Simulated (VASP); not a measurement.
# Rb2Fe (P1) in VASP: single point with PBE

Aim: the single point of Rb2Fe with PBE.

Everything below comes from runs of VASP 6.6.1. Logs are shortened: lines on timing, memory, paths and dates and some standing lists are left out, and cuts for length are marked.

### 1 The cell of the first run

The typed cell holds 3 atoms: a = 4.690 Å, b = 4.791 Å, c = 7.984 Å, α = 89.71°, β = 95.11°, γ = 117.32°.

### 2 Single point, PBE

File INCAR:

```
SYSTEM = Rb2Fe
  PREC = Accurate
  ENCUT = 600
  EDIFF = 1E-6
  ISMEAR = -1
  SIGMA = 0.15
  LREAL = .False.
  LASPH = .True.
  NELM = 120
  ALGO = Normal
  ISIF = 2
  LWAVE = .False.
  LCHARG = .False.
  GGA = PE
  NBANDS = 20
  GGA_COMPAT = .False.
```

File KPOINTS:

```
Automatic mesh
0
Gamma
  2 2 1
  0.5 0.5 0
```

File POSCAR:

```
Rb2Fe
1.0
    4.6840600000      0.0800120000     -0.2127750000
   -2.2727380000      4.2174870000      0.0155940000
   -0.3474600000     -0.1712020000      7.9749930000
Fe Rb
1 2
Direct
    0.3710230000      0.7268960000      0.7882290000
    0.6327710000      1.4989570000      0.9450920000
    0.9660740000      1.1676630000      1.4782200000
```

Potentials or basis: VASP PAW PBE potentials, release 64 (Fe, Rb_sv).

Run with:

```bash
cat potpaw_PBE.64/Fe/POTCAR potpaw_PBE.64/Rb_sv/POTCAR > POTCAR
mpirun -np 1 vasp_std > vasp.out
```

OUTCAR:

```text
SYSTEM = Rb2Fe
   PREC = Accurate
   ENCUT = 600
   EDIFF = 1E-6
   ISMEAR = -1
   LREAL = .False.
   LASPH = .True.
   NELM = 120
   ISIF = 2
   GGA = PE

 ion  position               nearest neighbor table
   1  0.371  0.727  0.788-   2 2.28   3 3.39   2 3.47   2 3.52   3 3.76   3 4.12
   2  0.633  0.499  0.945-   1 2.28   1 3.47   1 3.52   3 4.43   3 4.72   3 4.79   3 4.91   3 5.02
                             3 5.31
   3  0.966  0.168  0.478-   1 3.39   1 3.76   1 4.12   2 4.43   2 4.72   2 4.79   2 4.91   2 5.02
                             2 5.31

  LATTYP: Found a triclinic cell.
 ALAT       =     4.6895728168
 B/A-ratio  =     1.0216081346
 C/A-ratio  =     1.7025845607
 COS(alpha) =     0.0050194229
 COS(beta)  =     0.0891505842
 COS(gamma) =     0.4589563052

  Lattice vectors:

 A1 = (   4.6840600000,   0.0800120000,  -0.2127750000)
 A2 = (   2.2727380000,  -4.2174870000,  -0.0155940000)
 A3 = (   0.3474600000,   0.1712020000,  -7.9749930000)

Analysis of symmetry for initial positions (statically):
=====================================================================
 Subroutine PRICEL returns:
 Original cell was already a primitive cell.

 Routine SETGRP: Setting up the symmetry group for a
 triclinic supercell.

 Subroutine GETGRP returns: Found  1 space group operations
 (whereof  1 operations were pure point group operations)
 out of a pool of  2 trial point group operations.

The static configuration has the point symmetry C_1 .

Analysis of symmetry for dynamics (positions and initial velocities):
=====================================================================
 Subroutine PRICEL returns:
 Original cell was already a primitive cell.

 Routine SETGRP: Setting up the symmetry group for a
 triclinic supercell.

 Subroutine GETGRP returns: Found  1 space group operations
 (whereof  1 operations were pure point group operations)
 out of a pool of  2 trial point group operations.

The dynamic configuration has the point symmetry C_1 .

 Subroutine INISYM returns: Found  1 space group operations
 (whereof  1 operations are pure point group operations),
 and found     1 'primitive' translations

----------------------------------------------------------------------------------------

                                     Primitive cell

  volume of cell :     158.6134

  direct lattice vectors                    reciprocal lattice vectors
     4.684060000  0.080012000 -0.212775000     0.212069735  0.114237844  0.011691985
    -2.272738000  4.217487000  0.015594000    -0.003793297  0.235045828  0.004880543
    -0.347460000 -0.171202000  7.974993000     0.005665496  0.002588297  0.125694362

  length of vectors
     4.689572817  4.790905737  7.984394274     0.241165006  0.235127093  0.125848598

  position of ions in fractional coordinates (direct lattice)
     0.371023000  0.726896000  0.788229000
     0.632771000  0.498957000  0.945092000
     0.966074000  0.167663000  0.478220000

  ion indices of the primitive-cell ions
   primitive index   ion index
                 1           1
                 2           2
                 3           3

----------------------------------------------------------------------------------------

 KPOINTS: Automatic mesh

Automatic generation of k-mesh.
 Grid dimensions read from file:
 generate k-points for:    2    2    1

 Generating k-lattice:

  Cartesian coordinates                     Fractional coordinates (reciprocal lattice)
     0.106034868  0.057118922  0.005845992     0.500000000 -0.000000000  0.000000000
    -0.001896648  0.117522914  0.002440272    -0.000000000  0.500000000 -0.000000000
     0.005665496  0.002588297  0.125694362    -0.000000000  0.000000000  1.000000000

  Length of vectors
     0.120582503  0.117563547  0.125848598

  Shift w.r.t. Gamma in fractional coordinates (k-lattice)
     0.500000000  0.500000000  0.000000000

 Subroutine IBZKPT returns following result:
 ===========================================

 Found      2 irreducible k-points:

 Following reciprocal coordinates:
            Coordinates               Weight
  0.250000  0.250000  0.000000      2.000000
 -0.250000  0.250000  0.000000      2.000000
   k-points           NKPTS =      2   k-points in BZ     NKDIM =      2   number of bands    NBANDS=     20
   number of dos      NEDOS =    301   number of ions     NIONS =      3
   total plane-waves  NPLWV = 102400
   dimension x,y,z NGX =    40 NGY =   40 NGZ =   64
   dimension x,y,z NGXF=    80 NGYF=   80 NGZF=  128
   ions per type =               1   2
   NGX,Y,Z   is equivalent  to a cutoff of  14.18, 13.88, 13.33 a.u.
   NGXF,Y,Z  is equivalent  to a cutoff of  28.36, 27.76, 26.65 a.u.
 SYSTEM =  Rb2Fe
   PREC   = accura    normal or accurate (medium, high low for compatibility)
   ISTART =      0    job   : 0-new  1-cont  2-samecut
   ICHARG =      2    charge: 1-file 2-atom 10-const
   ISPIN  =      1    spin polarized calculation?
   LNONCOLLINEAR =      F non collinear calculations
   LSORBIT =      F    spin-orbit coupling
   LASPH  =      T    aspherical Exc in radial PAW
   ENCUT  =  600.0 eV  44.10 Ry    6.64 a.u.   9.37  9.57 15.95*2*pi/ulx,y,z
   NELM   =    120;   NELMIN=  2; NELMDL= -5     # of ELM steps
   EDIFF  = 0.1E-05   stopping-criterion for ELM
   LREAL  =      F    real-space projection
   EDIFFG = 0.1E-04   stopping-criterion for IOM
   NSW    =      0    number of steps for IOM
   IBRION =     -1    ionic relax: 0-MD 1-quasi-New 2-CG
   NFREE  =      0    steps in history (QN), initial steepest desc. (CG)
   ISIF   =      2    stress and relaxation
   ISYM   =      2    0-nonsym 1-usesym 2-fastsym
   POTIM  = 0.5000    time-step for ionic-motion
   TEBEG  =    0.0;   TEEND  =   0.0 temperature during run
   PSTRESS=    0.0 pullay stress
   NELECT =      26.0000    total number of electrons
   NUPDOWN=      -1.0000    fix difference up-down
   EMIN   =  10.00;   EMAX   =-10.00  energy-range for DOS
   EFERMI =   0.00;   METHOD = LEGACY
   ISMEAR =    -1;   SIGMA  =   0.15  broadening in eV -4-tet -1-fermi 0-gaus
   EFERMI_NEDOS =   21; number of points for ismear=-14 and -15
   IALGO  =     38    algorithm
   IMIX   =      4    mixing-type and parameters
     AMIX     =   0.40;   BMIX     =  1.00
     AMIX_MAG =   1.60;   BMIX_MAG =  1.00
  volume/ion in A,a.u.               =      52.87       356.79
  Fermi-wavevector in a.u.,A,eV,Ry     =   0.895955  1.693109 10.921868  0.802735
  Thomas-Fermi vector in A             =   2.018352
   LORBIT       =      0    0 simple, 1 ext, 2 COOP (PROOUT), +10 PAW based schemes
   GGA     = PE    functional components
   LHFCALC =     F    Hartree Fock is set to
   AEXX    =    0.0000 exact exchange contribution
   IVDW    =     0    specifies the selected vdW correction
   LEPSILON=     F    determine dielectric tensor
   LRPA    =     F    only Hartree local field effects (RPA)
 non-spin polarized calculation
  energy-cutoff  :      600.00
  volume of cell :      158.61
 maximum number of plane-waves:      5292
 NGX is ok and might be reduce to    40
   NGX = 19   NGY = 19   NGZ = 31

 number of electron      26.0000003 magnetization

 Free energy of the ion-electron system (eV)
  ---------------------------------------------------
  ext. energy  EPLUGINS =         0.00000000
  ---------------------------------------------------
  free energy    TOTEN  =        -4.74198033 eV

  energy without entropy =       -4.07190847  energy(sigma->0) =       -4.40694440

 E-fermi :   0.5387     XC(G=0):  -6.4867

 val. band max:        0.4982172967   @ k =   0.2500   0.2500   0.0000
 cond. band min:       1.1562949486   @ k =  -0.2500   0.2500   0.0000
 fundamental gap:      0.6580776519
 Fermi energy:         0.5386923757

 k-point     1 :       0.2500    0.2500    0.0000
  band No.  band energies     occupation
      1     -27.9706      2.00000
      2     -27.5414      2.00000
      3     -12.1505      2.00000
      4     -12.1023      2.00000
      5     -12.0894      2.00000
      6     -12.0557      2.00000
      7     -11.6243      2.00000
      8     -11.6185      2.00000
      9      -0.4814      1.99778
     10       0.0468      1.92743
     11       0.1410      1.86821
     12       0.3520      1.55266
     13       0.4403      1.31662
     14       0.4982      1.13410
     15       1.2700      0.01515
     16       1.8426      0.00034
     17       2.1341      0.00005
     18       2.7945      0.00000
     19       3.2481      0.00000
     20       3.7092      0.00000

 k-point     2 :      -0.2500    0.2500    0.0000
  band No.  band energies     occupation
      1     -27.9725      2.00000
      2     -27.5433      2.00000
      3     -12.1573      2.00000
      4     -12.1033      2.00000
      5     -12.0553      2.00000
      6     -12.0384      2.00000
      7     -11.6233      2.00000
      8     -11.5528      2.00000
      9      -1.3973      2.00000
     10       0.0133      1.94152
     11       0.1866      1.82543
     12       0.2215      1.78468
     13       0.4313      1.34341
     14       0.4596      1.25772
     15       1.1563      0.03205
     16       1.5210      0.00286
     17       3.0319      0.00000
     18       3.5447      0.00000
     19       3.8747      0.00000
     20       4.1680      0.00000

------------------------ aborting loop because EDIFF is reached ----------------------------------------

  FORCE on cell =-STRESS in cart. coord.  units (eV):
  Direction    XX          YY          ZZ          XY          YZ          ZX
  --------------------------------------------------------------------------------------
  -------------------------------------------------------------------------------------
  Total        2.2000092      1.2700374     -0.1118950     -0.8621787     -0.7369713      1.8675668
  in kB       22.2226192     12.8288362     -1.1302684     -8.7089947     -7.4442566     18.8645694
  external PRESSURE =      11.3070623 kB  Pullay stress =       0.0000000 kB

 VOLUME and BASIS-vectors are now :
 -----------------------------------------------------------------------------
  energy-cutoff  :      600.00
  volume of cell :      158.61
      direct lattice vectors                 reciprocal lattice vectors
     4.684060000  0.080012000 -0.212775000     0.212069735  0.114237844  0.011691985
    -2.272738000  4.217487000  0.015594000    -0.003793297  0.235045828  0.004880543
    -0.347460000 -0.171202000  7.974993000     0.005665496  0.002588297  0.125694362

 POSITION                                       TOTAL-FORCE (eV/Angst)
 -----------------------------------------------------------------------------------
     -0.18803      2.96041      6.21851        -1.404297      0.943651     -1.172257
      1.50156      1.99317      7.41024         1.425174     -0.834496      1.018562
      3.97793      0.70254      3.61086        -0.020877     -0.109155      0.153696
 -----------------------------------------------------------------------------------
    total drift:                                0.000149      0.000120      0.000409

  FREE ENERGIE OF THE ION-ELECTRON SYSTEM (eV)
  ---------------------------------------------------
  free  energy   TOTEN  =        -4.7419803288 eV

  energy  without entropy=       -4.0719084713  energy(sigma->0) =       -4.40694440
```

Wall time 46 s (1 thread of Intel Xeon 8259CL, shared host); peak memory 0.29 GiB.

What came out:

- Free energy: -4.7420 eV
- Pressure: 1.1 GPa
- Largest force: 2.058 eV/Å

Forces in eV/Å, atoms in the order of the input:
```
Fe  -1.404  0.944 -1.172
Rb   1.425 -0.834  1.019
Rb  -0.021 -0.109  0.154
```

Stress tensor (GPa, compression positive):
```
 2.22 -0.87  1.89
-0.87  1.28 -0.74
 1.89 -0.74 -0.11
```

Levels at points of the mesh, in eV from the Fermi level:
| k point | band 12 | band 13 | band 14 | band 15 | band 16 | band 17 |
| --- | --- | --- | --- | --- | --- | --- |
| (0.25, 0.25, 0.00) | -0.19 | -0.10 | -0.04 | 0.73 | 1.30 | 1.60 |

Caveat: the k points lie up to 0.79 Å⁻¹ apart; the run has no spin polarisation; forces of over 1 eV/Å act on the atoms, so gaps and moduli don't describe the material at rest.
